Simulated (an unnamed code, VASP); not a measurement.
# Cross-check of PtS2 between VASP and the unnamed code, part 2 of 3

Aim: how closely do two programs agree when they are given the same cell, functional and k mesh? The cell is generated by rule, not measured, and may not be a known phase. The cell is taken from a series of runs on this material, whose earlier steps may have relaxed or scaled it; both programs get it as it stands.

VASP 6.6.1 and the unnamed code.

So far: Starting point; VASP: relaxation of cell and atoms, PBE.

The structure was built from a prototype and need not be the compound's stable phase.

### Step 3. The unnamed code: relaxation of cell and atoms, PBE

Level of this step: the unnamed code beside VASP: Kohn-Sham DFT, plane waves, PBE (unnamed code).

The unnamed code runs on its default PAW (the set named soft_2) files.

The same cell, functional, mesh and smearing now go to the unnamed code, which takes its cutoff from its data sets.

The input, input.yaml:

```yaml
crystal:
  lattice:
    - [5.4490876391, 0.0, 0.0]
    - [0.0, 5.4490876391, 0.0]
    - [0.0, 0.0, 3.8001871115]
  atoms:
    - { symbol: Pt, position: [0.0, 0.5, 0.0] }
    - { symbol: Pt, position: [0.5, 0.0, 0.5] }
    - { symbol: S, position: [0.347510833, 0.7754101853, 0.0] }
    - { symbol: S, position: [0.652489167, 0.2245898147, 0.0] }
    - { symbol: S, position: [0.7754101853, 0.652489167, 0.5] }
    - { symbol: S, position: [0.2245898147, 0.347510833, 0.5] }
kpoints:
  mp_grid: { grid: [6, 6, 8] }
hamiltonian:
  xc: pbe
scf:
  occupations: { method: methfessel_paxton, width: 0.15 }
output:
  forces: true
  stress: true
  eigenvalues: true
relax:
  adjacent_minimum: "off"
  f_tol: 0.001
  max_steps: 60
  cell: { stress_tol: 0.01 }
```

Run with:

```sh
$ dft run input.yaml --threads 8 --pin off --max-ram 14336MiB --backend cpu --events-out ev --progress --plain --runs-dir out
```

Numbers of over 12 decimals in the logs are rounded to 6 here.

The program printed:

```text
Engine: dft, aarch64-unknown-linux-gnu
Pseudopotentials: kind: paw
Pseudopotential: Pt, paw, valence charge 18, recommended cutoff 420 eV (normal), Pt.paw
Pseudopotential: S, paw, valence charge 6, recommended cutoff 420 eV (normal), S.paw
Functional definition: PBE
  parameter kappa = 0.804
  parameter beta = 0.066725
  exchange = pbe_x(kappa = kappa, mu = beta*pi^2/3)
  correlation = pbe_c(beta = beta)
Crystal: 6 atoms, lattice volume = 112.837 Å³
Basis set: ecut = 420 eV, 2201 PW (Γ), exchange–correlation on 80×80×54 points (8 copies of the dense FFT grid, shifted against one another)
Bands: 36, of which v1, the nominal top of the filled ones, is band 30 counted from 1 (29 counted from 0)
Symmetry: 8 space group operations
Space group: P42/m (ITA 84), of the structure as read, at distance tolerance 4.8e-5 Å
k-points: 55 of 288
Non-local potential: Pt, projectors of the file, l = 0: 3, l = 1: 2, l = 2: 2, l = 3: 1
Non-local potential: S, projectors of the file, l = 0: 2, l = 1: 2, l = 2: 2
PAW form: soft (Blöchl's): semilocal exchange-correlation on the pseudo side does not see the compensation charge
PAW one-centre angular grid: Pt, 590 points (default); XC on 64 Gauss nodes
PAW one-centre angular grid: S, 110 points (default); XC on 64 Gauss nodes
Initial density: superposition of atomic densities (neutral atoms: chi_scale 0, normalization atom), corrected by the library's trained network
Initial wavefunctions: pseudopotential atomic-orbital guess
Functional: x = pbe(κ = 0.804, μ = 0.219515), c = pbe(β = 0.066725)
SCF iter   1: F=—  HF=-28654.634744 eV  |F-HF|=—  |Δ(HF+E_count)|=         —  Δρ=1.04e-2  dr2=7.18e-2  ethr=1.77e-3  ⟨swp⟩=6.2  Hψ=8037  notcnv=0
preconditioner: auto → LDOS  [metal: Δε(μ)=0.012 eV  Ē_g=8.290 eV  σ=0.150 eV  W_gap=0.07  n_scr=30 (ndim 8)  ℏωp=23.2 eV  f_vac=0.047  D(μ)=2.04/eV (n_scr^D=10)  β→1.0]
SCF iter   2: F=—  HF=-28654.634043 eV  |F-HF|=—  |Δ(HF+E_count)|=   7.02e-4  S|Δr|=    0.00e0  Δρ=5.86e-3  dr2=5.90e-2  ethr=1.20e-4  ⟨swp⟩=2.5  Hψ=4060  notcnv=0  defer=43
SCF iter   3: F=—  HF=-28654.617395 eV  |F-HF|=—  |Δ(HF+E_count)|=   1.66e-2  S|Δr|=    0.00e0  Δρ=9.63e-4  dr2=1.16e-3  ethr=9.84e-5  ⟨swp⟩=2.0  Hψ=2937  notcnv=0  defer=43
SCF iter   4: F=—  HF=-28654.617227 eV  |F-HF|=—  |Δ(HF+E_count)|=   1.69e-4  S|Δr|=    0.00e0  Δρ=2.00e-4  dr2=3.75e-5  ethr=1.93e-6  ⟨swp⟩=2.0  Hψ=3108  notcnv=0  defer=43
SCF iter   5: F=—  HF=-28654.617450 eV  |F-HF|=—  |Δ(HF+E_count)|=   2.24e-4  S|Δr|=    0.00e0  Δρ=4.01e-5  dr2=1.49e-6  ethr=6.26e-8  ⟨swp⟩=2.1  Hψ=3052  notcnv=0  defer=22
SCF iter   6: F=—  HF=-28654.617452 eV  |F-HF|=—  |Δ(HF+E_count)|=   1.18e-6  S|Δr|=    0.00e0  Δρ=1.19e-5  dr2=1.14e-7  ethr=2.49e-9  ⟨swp⟩=2.0  Hψ=3113  notcnv=0  defer=21
SCF iter   7: F=-28654.617452 eV  HF=-28654.617452 eV  |F-HF|=4.48e-9  |Δ(HF+E_count)|=   1.94e-7  S|Δr|=    0.00e0  Δρ=2.28e-6  dr2=4.55e-9  ethr=1.67e-10  ⟨swp⟩=7.3  Hψ=7969  notcnv=0
SCF 1 converged in 7 iterations: F = -28654.617452 eV  dr2 = 4.55e-9
  greatest PAW one-centre occupation: 1.000 electrons in one spin orbital (limit 2), on the Pt atom at site 1 (counted from 0), in its partial waves of l = 0
relax step   1: F+E_penalty+E_count = -28654.61745171 eV  Δ(F+E_penalty+E_count) = +0.000e0 eV  max|allowed force component| = 9.982e-5 eV/Å  Δτ_max = 0.0000 Å  P = -0.001 GPa  Ω = 112.837 Å³  (7 SCF iters, dr2 threshold 1.00e-7 eV, accepted)
Initial density: handed on by an earlier stage of this run
Initial wavefunctions: pseudopotential atomic-orbital guess (no wavefunctions were taken with the density)
iter 1 solved again at ethr=1.89e-7 eV; its pass at ethr=3.10e-3 eV (dr2=1.14e-4 eV) is discarded
SCF iter   1: F=—  HF=-28654.617225 eV  |F-HF|=—  |Δ(HF+E_count)|=         —  Δρ=2.39e-6  dr2=4.35e-9  ethr=1.89e-7  ⟨swp⟩=3.8  Hψ=13388  notcnv=0
eigensolver tolerance schedule: the retry pair's looser diagonalisation over-reported the residual by 26127.51 of it (diagonalisation noise at an unbounded share of the residual, at the tolerance the schedule requests for it); recorded, not acted on — ethr = c·dr2/N_el stays at c = 1.0e-1
preconditioner: auto → LDOS  [metal: Δε(μ)=0.028 eV  Ē_g=8.284 eV  σ=0.150 eV  W_gap=0.16  n_scr=30 (ndim 8)  ℏωp=23.2 eV  f_vac=0.043  D(μ)=2.68/eV (n_scr^D=18)  β→1.0]
SCF iter   2: F=—  HF=-28654.617452 eV  |F-HF|=—  |Δ(HF+E_count)|=   2.27e-4  S|Δr|=    0.00e0  Δρ=1.87e-6  dr2=5.13e-9  ethr=7.25e-12  ⟨swp⟩=3.6  Hψ=5115  notcnv=0
SCF iter   3: F=—  HF=-28654.617452 eV  |F-HF|=—  |Δ(HF+E_count)|=   1.29e-9  S|Δr|=    0.00e0  Δρ=6.60e-7  dr2=4.50e-10  ethr=7.25e-12  ⟨swp⟩=2.0  Hψ=2986  notcnv=0
SCF iter   4: F=—  HF=-28654.617452 eV  |F-HF|=—  |Δ(HF+E_count)|=  7.28e-11  S|Δr|=    0.00e0  Δρ=3.16e-7  dr2=1.98e-10  ethr=1.00e-12  ⟨swp⟩=2.0  Hψ=3177  notcnv=0
SCF iter   5: F=—  HF=-28654.617452 eV  |F-HF|=—  |Δ(HF+E_count)|=  3.64e-11  S|Δr|=    0.00e0  Δρ=6.38e-8  dr2=5.56e-12  ethr=1.00e-12  ⟨swp⟩=2.3  Hψ=2590  notcnv=0
SCF iter   6: F=-28654.617452 eV  HF=-28654.617452 eV  |F-HF|=3.64e-12  |Δ(HF+E_count)|=  1.46e-11  S|Δr|=    0.00e0  Δρ=1.23e-8  dr2=1.64e-13  ethr=1.00e-12  ⟨swp⟩=5.5  Hψ=8570  notcnv=0
SCF 2 converged in 6 iterations: F = -28654.617452 eV  dr2 = 1.64e-13
relax step   2: F+E_penalty+E_count = -28654.61745171 eV  Δ(F+E_penalty+E_count) = -2.194e-9 eV  max|allowed force component| = 9.677e-5 eV/Å  Δτ_max = 0.0000 Å  P = -0.001 GPa  Ω = 112.837 Å³  stress off target by 2.27e-3 GPa  SCF on the basis re-selected at this cell (its energy is not comparable with the rows above)  (6 SCF iters)
basis re-selected at this cell: Δ(F+E_penalty+E_count) = -2.194e-9 eV, ΔP = -0.000 GPa vs the last step (what re-selecting the basis moved, of the pressure what is left beyond the Pulay correction that the steps carried, after the strain that the cell walked since its last selection, with what the two solves' SCF thresholds leave and, on support functions, any second-order correction that the steps lacked; it is no m [...]
SCF converged after 6 iterations
Stability not checked: this state was not tested for a lower state beside it, because cold or Methfessel-Paxton smearing, or corrected tetrahedra, fill the levels in a way that the test cannot read (fill_not_monotonic; see scf.lower_state_search)
Free energy (F): -28654.617452 eV
Harris-Foulkes:  -28654.617452 eV  (|F-HF|=3.64e-12)
Internal energy: -28654.619678 eV  (E = F + TS)
E sigma→0 (E₀):  -28654.618008 eV
Entropy (-TS):   0.002226 eV (0.371 meV/atom)
Fermi energy:    10.297333 eV
Step filling:    the computed levels leave a gap of 0.0053 eV = 0.0 smearing widths at the electron count; against every level under it full and every level over it empty, smearing changes F+E_penalty+E_count by +1.465 meV and its σ→0 estimate by +0.909 meV
--- Per-component energies (eV) ---
  E_band       = -661.305094
  E_kinetic    = 1696.669264
  E_local      = -5716.099849  (includes V_loc(G=0)·N_el)
  E_nonlocal   = 511.653913
  E_hartree    = 2197.274218
  E_xc         = -910.014695
  E_vxc        = -952.966843  (∫ρ·V_xc dr)
  E_paw        = -21307.680096  (= ΣΔE_a)
  E_vpaw       = -595.110378  (= ΣTr[D̂ρ^β])
  E_aug_tail   = 0.000392  (compensation charges beyond the density's cutoff)
  E_ewald      = -5126.422826
  E_smearing   = 0.002226  (= −TS)
  E_closure    = 0.000000  (closes the sum)
  Σ components = -28654.617452   (vs F -28654.617452, Δ=0.00e0)
--- Forces (eV/Å), atoms counted from 1 ---
  atom   1  Pt     0.00000000    -0.00000000     0.00000000
  atom   2  Pt     0.00000000    -0.00000000     0.00000000
  atom   3  S      0.00009677     0.00004437     0.00000000
  atom   4  S     -0.00009677    -0.00004437     0.00000000
  atom   5  S      0.00004437    -0.00009677     0.00000000
  atom   6  S     -0.00004437     0.00009677     0.00000000
  max |Σ_I F_I| component: 0.00e0 eV/Å
--- Stress (GPa, compression-positive) ---
       -0.002274       0.000000       0.000000
       -0.000000      -0.002274       0.000000
        0.000000       0.000000       0.002087
  P = ⅓ Tr σ = -0.0008 GPa (-0.008 kbar)
--- Band table (eV; the first three rows and the last of 55) ---
  k-point 0: bands = [... 26 lower, 9.1455, 9.2871, 10.1700, 10.1700, 10.7148, 12.7580, 12.7580, 13.0700, ... 2 higher]
  k-point 1: bands = [... 26 lower, 9.0811, 9.2792, 10.1058, 10.1058, 10.4653, 12.3423, 12.3423, 12.6552, ... 2 higher]
  k-point 2: bands = [... 26 lower, 9.1728, 9.5721, 9.9146, 9.9146, 10.1609, 11.7479, 11.8634, 11.8634, ... 2 higher]
  k-point 54: bands = [... 26 lower, 9.5679, 9.5679, 9.8100, 9.8100, 11.4493, 11.4493, 11.6033, 11.6033, ... 2 higher]
--- Relaxed structure (1 steps of the walk, 1 accepted, 1 SCFs on fresh bases) ---
  F+E_penalty+E_count = -28654.61745171 eV   max|allowed force component| = 9.677e-5 eV/Å   (the final SCF, on the basis selected at the relaxed cell)
  cell:  # Å, volume = 112.8373 Å³
    - [5.4490876391, 0.0, 0.0]
    - [0.0, 5.4490876391, 0.0]
    - [0.0, 0.0, 3.8001871115]
  atoms:
    - { symbol: Pt, position: [0.0, 0.5, 0.0] }
    - { symbol: Pt, position: [0.5, 0.0, 0.5] }
    - { symbol: S, position: [0.347510833, 0.775410, 0.0] }
    - { symbol: S, position: [0.652489167, 0.2245898147, 0.0] }
    - { symbol: S, position: [0.775410, 0.652489167, 0.5] }
    - { symbol: S, position: [0.2245898147, 0.347510833, 0.5] }
```

Elapsed: 3.3 s, on 8 threads of Arm Neoverse V2, shared host.

### Step 4. Differences

Known differences besides the PAW data sets themselves: the data sets differ in valence electrons: 60 a cell in the unnamed code, 44 in VASP; the data sets hold 60 valence electrons in the unnamed code (default PAW (the set named soft_2) files) and 44 in VASP; the cutoff is 420 eV in the unnamed code and 500 eV in VASP; the unnamed code adds a Pulay correction to the stress that steers its cell, VASP none. Total energies have different zeros and are not compared.

Both answers:

| quantity | unnamed code | VASP | difference |
| --- | --- | --- | --- |
| volume (Å³) | 112.84 | 112.54 | +0.26 % |
| edge a after relaxation, in the typed setting (Å) | 5.449 | 5.445 | +0.07 % |
| edge c after relaxation, in the typed setting (Å) | 3.800 | 3.796 | +0.11 % |

### Step 5. VASP: relaxation of cell and atoms, PBE

The relaxed volume is the usual yardstick between codes: its relative difference is about their pressure difference at one cell divided by the bulk modulus. The cell compared in this pair holds 113.58 Å³, against 112.84 Å³ for the pair before.

The input, INCAR:

```
SYSTEM = PtS2
PREC = Accurate
ENCUT = 500
EDIFF = 1E-07
NELM = 120
ISMEAR = 1
SIGMA = 0.15
LREAL = .FALSE.
ALGO = Normal
GGA = PE
NBANDS = 28
LASPH = .TRUE.
LORBIT = 11
LWAVE = .FALSE.
LCHARG = .FALSE.
ISIF = 3
IBRION = 2
NSW = 80
EDIFFG = -0.005
GGA_COMPAT = .FALSE.
NELMIN = 4
KPAR = 2
```

The input, POSCAR:

```
PtS2
1.0
    5.4520930000      0.0000000000      0.0000000000
    0.0000000000      5.4520930000      0.0000000000
    0.0000000000      0.0000000000      3.8208960000
Pt S
2 4
Direct
    0.0000000000      0.0000000000      0.0000000000
    0.4999999083      0.4999999083      0.5000000000
    0.3099479411      0.3099479411      0.0000000000
    0.6900520589      0.6900520589      0.0000000000
    0.8099480328      0.1900519672      0.5000000000
    0.1900519672      0.8099480328      0.5000000000
```

The input, KPOINTS:

```
Automatic mesh
0
Gamma
6 6 8
0 0 0
```

The projector-augmented-wave data sets are Pt and S (PBE family, release 64).

Run with:

```sh
$ mpirun -np 2 vasp_std
```

The program printed:

```text
[... set-up lines as in an earlier step ...]
 entering main loop
       N       E                     dE             d eps       ncg     rms          rms(c)
DAV:   1     0.249854151271E+03    0.24985E+03   -0.20318E+04  2816   0.137E+03
DAV:   2    -0.164779603417E+02   -0.26633E+03   -0.25925E+03  3476   0.266E+02
DAV:   3    -0.319927608124E+02   -0.15515E+02   -0.15166E+02  3332   0.646E+01
DAV:   4    -0.323293041793E+02   -0.33654E+00   -0.33544E+00  3420   0.105E+01
[...]
DAV:  13    -0.288331289963E+02    0.12905E-05   -0.96427E-06  3144   0.204E-02    0.480E-03
DAV:  14    -0.288331291617E+02   -0.16541E-06   -0.11165E-06  3300   0.675E-03    0.211E-03
DAV:  15    -0.288331290973E+02    0.64401E-07   -0.42337E-08  1624   0.135E-03
   1 F= -.28833129E+02 E0= -.28832349E+02  d E =-.288331E+02
[...]
N       E                     dE             d eps       ncg     rms          rms(c)
DAV:   1    -0.288442678684E+02   -0.11139E-01   -0.21662E-01  3044   0.323E+00    0.712E-01
[...]
DAV:   8    -0.288330285368E+02    0.52477E-07   -0.55782E-07  2912   0.428E-03
   2 F= -.28833029E+02 E0= -.28832440E+02  d E =0.100561E-03
 trial-energy change:    0.000101  1 .order    0.000129   -0.001574    0.001831
 step:   0.4746(harm=  0.4622)  dis= 0.00016  next Energy=   -28.833506 (dE=-0.376E-03)
[...]
N       E                     dE             d eps       ncg     rms          rms(c)
DAV:   1    -0.288366400062E+02   -0.36114E-02   -0.59862E-02  3040   0.169E+00    0.374E-01
DAV:   2    -0.288344275233E+02    0.22125E-02   -0.14457E-02  2932   0.992E-01    0.336E-01
DAV:   3    -0.288336549575E+02    0.77257E-03   -0.15709E-03  2888   0.337E-01    0.119E-01
DAV:   4    -0.288335149098E+02    0.14005E-03   -0.75362E-04  2880   0.115E-01    0.475E-02
DAV:   5    -0.288335100655E+02    0.48443E-05   -0.33849E-05  3104   0.422E-02    0.359E-02
DAV:   6    -0.288335048606E+02    0.52049E-05   -0.82309E-06  2940   0.193E-02    0.514E-03
DAV:   7    -0.288335049658E+02   -0.10520E-06   -0.75448E-07  3092   0.514E-03    0.328E-03
DAV:   8    -0.288335048695E+02    0.96300E-07   -0.13384E-07  1516   0.221E-03
   3 F= -.28833505E+02 E0= -.28832814E+02  d E =-.375772E-03
[...]
reached required accuracy - stopping structural energy minimisation
```

OUTCAR, selected parts (step 5):

```text
  Total       -0.0104872     -0.0104872      0.0261983     -0.0000000      0.0000000      0.0000000
  in kB       -0.1483624     -0.1483624      0.3706282     -0.0000000      0.0000000      0.0000000
  external PRESSURE =       0.0246344 kB  Pullay stress =       0.0000000 kB

 POSITION                                       TOTAL-FORCE (eV/Angst)
 -----------------------------------------------------------------------------------
      0.00000      0.00000      0.00000         0.000000     -0.000000      0.000000
      2.72374      2.72374      1.90820        -0.000000     -0.000000      0.000000
      1.68859      1.68859      0.00000        -0.001200     -0.001200      0.000000
      3.75888      3.75888      0.00000         0.001200      0.001200      0.000000
      4.41232      1.03515      1.90820        -0.001200      0.001200      0.000000
      1.03515      4.41232      1.90820         0.001200     -0.001200      0.000000
 -----------------------------------------------------------------------------------
    total drift:                                0.000183      0.000183     -0.000003

  FREE ENERGIE OF THE ION-ELECTRON SYSTEM (eV)
  ---------------------------------------------------
  free  energy   TOTEN  =       -28.8335048695 eV

  energy  without entropy=      -28.8314336196  energy(sigma->0) =      -28.83281445

[... 1 part as in an earlier step ...]

[... 3 further parts left out ...]
[key lines of the parts left out:]
E-fermi :   6.0242
```

The run keeps the 16 symmetry operations of its start, so it cannot find a distortion of lower symmetry.

### Step 6. The unnamed code: relaxation of cell and atoms, PBE

The same cell, functional, mesh and smearing now go to the unnamed code, which takes its cutoff from its data sets.

The cell is taken from a series of runs on this material, whose earlier steps may have relaxed or scaled it; both programs get it as it stands.

input.yaml, the sections that differ from step 3:

```yaml
crystal:
  lattice:
    - [5.4520929562, 0.0, 0.0]
    - [0.0, 5.4520929562, 0.0]
    - [0.0, 0.0, 3.8208958858]
  atoms:
    - { symbol: Pt, position: [0.0, 0.0, 0.0] }
    - { symbol: Pt, position: [0.5, 0.5, 0.5] }
    - { symbol: S, position: [0.3099480023, 0.3099480023, 0.0] }
    - { symbol: S, position: [0.6900519977, 0.6900519977, 0.0] }
    - { symbol: S, position: [0.8099480023, 0.1900519977, 0.5] }
    - { symbol: S, position: [0.1900519977, 0.8099480023, 0.5] }
# kpoints, hamiltonian, scf, output, relax: as in step 3
```

Run with:

```sh
$ dft run input.yaml --threads 8 --pin off --max-ram 14336MiB --backend cpu --events-out ev --progress --plain --runs-dir out
```

The program printed:

```text
[...]
Crystal: 6 atoms, lattice volume = 113.577 Å³
Basis set: ecut = 420 eV, 2217 PW (Γ), exchange–correlation on 80×80×54 points (8 copies of the dense FFT grid, shifted against one another)
Bands: 36, of which v1, the nominal top of the filled ones, is band 30 counted from 1 (29 counted from 0)
Symmetry: 16 space group operations
[...]
k-points: 50 of 288
[...]
cell:  # Å, volume = 113.5327 Å³
    - [5.450994, 0, 0.0]
    - [0, 5.450994, 0.0]
    - [0.0, 0.0, 3.820934]
  atoms:
    - { symbol: Pt, position: [0, 0, 0.0] }
    - { symbol: Pt, position: [0.5, 0.5, 0.500000] }
    - { symbol: S, position: [0.309971, 0.309971, 0.0] }
    - { symbol: S, position: [0.690029, 0.690029, 0.0] }
    - { symbol: S, position: [0.809971, 0.190029, 0.500000] }
    - { symbol: S, position: [0.190029, 0.809971, 0.500000] }
[key lines of the parts left out:]
SCF converged after 6 iterations
Free energy (F): -28654.450364 eV
Fermi energy:    10.089610 eV
P = ⅓ Tr σ = 0.0029 GPa (0.029 kbar)
```

Run time: 3.9 s. Hardware: 8 threads of Arm Neoverse V2, shared host.

### Step 7. Differences

The two programs side by side:

| quantity | unnamed code | VASP | difference |
| --- | --- | --- | --- |
| volume (Å³) | 113.53 | 113.25 | +0.25 % |
| edge a after relaxation, in the typed setting (Å) | 5.451 | 5.447 | +0.06 % |
| edge c after relaxation, in the typed setting (Å) | 3.821 | 3.816 | +0.12 % |

(Continued in part 3 of 3.)

[Lines on the potential files, build, host, timing and source positions are cut from VASP's logs without a mark.]

[Logs are printed without paths, hosts, clocks, repeated set-up lines and the standing remarks that a program may print on its own settings, such as how far it seeks lower states.]

[Hosts, paths, dates, database ids (printed as entryN), source tags and the programs' standing remarks are cut or masked in the printed files.]
